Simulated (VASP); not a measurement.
A convergence study with VASP on SrVO3 (cubic perovskite): one setting is varied, all else stays as given below, so the limit is that of these other settings.

```xyz
5
Lattice="3.8400 0.0000 0.0000 0.0000 3.8400 0.0000 0.0000 0.0000 3.8400" Properties=species:S:1:pos:R:3 pbc="T T T"
Sr     0.0000     0.0000     0.0000
V      1.9200     1.9200     1.9200
O      1.9200     0.0000     1.9200
O      0.0000     1.9200     1.9200
O      1.9200     1.9200     0.0000
```

Calculation: PBE GGA, VASP's PBE PAW potentials (set 64) (plane waves; VASP 6.6.1). The tightest run used: 700 eV cut-off, 13×13×13 Monkhorst-Pack mesh, first-order Methfessel-Paxton smearing of 0.10 eV, potentials Sr_sv V_sv O.

Task: The settings run are 1×1×1 mesh; 2×2×2 mesh; 3×3×3 mesh; 4×4×4 mesh; 5×5×5 mesh; 6×6×6 mesh; 7×7×7 mesh; 8×8×8 mesh; 9×9×9 mesh; 10×10×10 mesh; 11×11×11 mesh; 12×12×12 mesh; 13×13×13 mesh. From which on does the stress (every component) stay within 0.2 GPa of the tightest run?

Result: From 6×6×6 mesh on: it is off by 0.18 there and by no more than 0.2 in any finer run, while 5×5×5 mesh is off by 0.27.
```json
[
 {"setting": "1×1×1 mesh", "E (eV/atom)": "-4.0990", "pressure (GPa)": "59.63", "irreducible k-points": "1", "difference judged (GPa)": "56.40"},
 {"setting": "2×2×2 mesh", "E (eV/atom)": "-7.7643", "pressure (GPa)": "6.91", "irreducible k-points": "1", "difference judged (GPa)": "3.68"},
 {"setting": "3×3×3 mesh", "E (eV/atom)": "-7.8377", "pressure (GPa)": "3.49", "irreducible k-points": "4", "difference judged (GPa)": "0.26"},
 {"setting": "4×4×4 mesh", "E (eV/atom)": "-7.8495", "pressure (GPa)": "3.44", "irreducible k-points": "4", "difference judged (GPa)": "0.21"},
 {"setting": "5×5×5 mesh", "E (eV/atom)": "-7.8433", "pressure (GPa)": "3.50", "irreducible k-points": "10", "difference judged (GPa)": "0.27"},
 {"setting": "6×6×6 mesh", "E (eV/atom)": "-7.8492", "pressure (GPa)": "3.41", "irreducible k-points": "10", "difference judged (GPa)": "0.18"},
 {"setting": "7×7×7 mesh", "E (eV/atom)": "-7.8602", "pressure (GPa)": "3.14", "irreducible k-points": "20", "difference judged (GPa)": "0.09"},
 {"setting": "8×8×8 mesh", "E (eV/atom)": "-7.8546", "pressure (GPa)": "3.27", "irreducible k-points": "20", "difference judged (GPa)": "0.04"},
 {"setting": "9×9×9 mesh", "E (eV/atom)": "-7.8529", "pressure (GPa)": "3.31", "irreducible k-points": "35", "difference judged (GPa)": "0.08"},
 {"setting": "10×10×10 mesh", "E (eV/atom)": "-7.8582", "pressure (GPa)": "3.18", "irreducible k-points": "35", "difference judged (GPa)": "0.05"},
 {"setting": "11×11×11 mesh", "E (eV/atom)": "-7.8578", "pressure (GPa)": "3.19", "irreducible k-points": "56", "difference judged (GPa)": "0.04"},
 {"setting": "12×12×12 mesh", "E (eV/atom)": "-7.8554", "pressure (GPa)": "3.25", "irreducible k-points": "56", "difference judged (GPa)": "0.02"},
 {"setting": "13×13×13 mesh", "E (eV/atom)": "-7.8563", "pressure (GPa)": "3.23", "irreducible k-points": "84", "difference judged (GPa)": "0.00"}
]
```

The compound is SrVO3 in the cubic perovskite structure. The cell was not relaxed at this level. The run is not spin-polarised, so no magnetic state was tried. The electron count is odd and the run is not spin-polarised, which forces a metal.
